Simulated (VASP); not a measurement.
Output of a VASP run:

### OSZICAR
```
       N       E                     dE             d eps       ncg     rms          rms(c)
DAV:   1     0.717787601062E+02    0.71779E+02   -0.72020E+03   384   0.118E+03
DAV:   2    -0.484303642847E+01   -0.76622E+02   -0.71058E+02   444   0.210E+02
DAV:   3    -0.917151143103E+01   -0.43285E+01   -0.42758E+01   544   0.457E+01
DAV:   4    -0.939760785745E+01   -0.22610E+00   -0.22580E+00   616   0.100E+01
DAV:   5    -0.940004631345E+01   -0.24385E-02   -0.24383E-02   488   0.113E+00    0.175E+01
DAV:   6    -0.928020571074E+01    0.11984E+00   -0.18920E-01   472   0.260E+00    0.105E+01
DAV:   7    -0.926170454177E+01    0.18501E-01   -0.19174E-01   524   0.299E+00    0.769E-01
DAV:   8    -0.925819621521E+01    0.35083E-02   -0.26780E-02   480   0.841E-01    0.258E-01
DAV:   9    -0.925832765047E+01   -0.13144E-03   -0.94914E-04   496   0.240E-01    0.746E-02
DAV:  10    -0.925834956420E+01   -0.21914E-04   -0.67940E-05   584   0.524E-02    0.225E-02
DAV:  11    -0.925835206148E+01   -0.24973E-05   -0.36392E-06   500   0.160E-02    0.108E-02
DAV:  12    -0.925835208322E+01   -0.21736E-07   -0.25154E-07   324   0.348E-03
   1 F= -.92583521E+01 E0= -.92583521E+01  d E =-.925835E+01
```

### OUTCAR
```
------------------------ aborting loop because EDIFF is reached ----------------------------------------
  FORCE on cell =-STRESS in cart. coord.  units (eV):
  Direction    XX          YY          ZZ          XY          YZ          ZX
  --------------------------------------------------------------------------------------
  Total        0.0012254      0.0012254      0.0012254      0.0000000     -0.0000000     -0.0000000
  in kB        0.0281232      0.0281232      0.0281232      0.0000000     -0.0000000     -0.0000000
  external PRESSURE =       0.0281232 kB  Pullay stress =       0.0000000 kB
  volume of cell :       69.81
      direct lattice vectors                 reciprocal lattice vectors
     0.000000000  3.268094513  3.268094513    -0.152994351  0.152994351  0.152994351
     3.268094513  0.000000000  3.268094513     0.152994351 -0.152994351  0.152994351
     3.268094513  3.268094513  0.000000000     0.152994351  0.152994351 -0.152994351
 POSITION                                       TOTAL-FORCE (eV/Angst)
 -----------------------------------------------------------------------------------
      0.00000      0.00000      0.00000        -0.000000      0.000000     -0.000000
      3.26809      3.26809      3.26809         0.000000     -0.000000      0.000000
 -----------------------------------------------------------------------------------
    total drift:                                0.000000      0.000000      0.000000
  FREE ENERGIE OF THE ION-ELECTRON SYSTEM (eV)
  ---------------------------------------------------
  free  energy   TOTEN  =        -9.2583520832 eV

  energy  without entropy=       -9.2583520832  energy(sigma->0) =       -9.25835208

 reached required accuracy - stopping structural energy minimisation
```
(Selected blocks of OUTCAR.)

**POSCAR**
```
SrTe
1
   -0.0000000000     3.2680945133     3.2680945133
    3.2680945133    -0.0000000000     3.2680945133
    3.2680945133     3.2680945133    -0.0000000000
Sr Te
1 1
Direct
  0.0000000000   0.0000000000   0.0000000000
  0.5000000000   0.5000000000   0.5000000000
```

Problem. Reconstruct the remaining input files.

Solution. One answer among several that fit: the input of the run itself, LDA (Ceperley-Alder, Perdew-Zunger), plane waves, VASP's LDA PAW potentials (set 64).

### INCAR
```
SYSTEM = SrTe
PREC = Accurate
ENCUT = 520
EDIFF = 1E-6
NELM = 100
ALGO = Normal
LREAL = .FALSE.
LASPH = .TRUE.
ISMEAR = 0
SIGMA = 0.05
LMAXMIX = 4
LWAVE = .FALSE.
LCHARG = .FALSE.
IBRION = 2
ISIF = 3
NSW = 60
EDIFFG = -0.01
```

File KPOINTS:
```
Automatic
0
gamma
  6 6 6
0 0 0
```

POTCAR, in this order: Sr_sv Te (LDA.64 set). Program: vasp_std.

The compound is SrTe in the rock salt structure. It was relaxed first, which changed the volume by -5 %. The start is the result of an earlier pass.
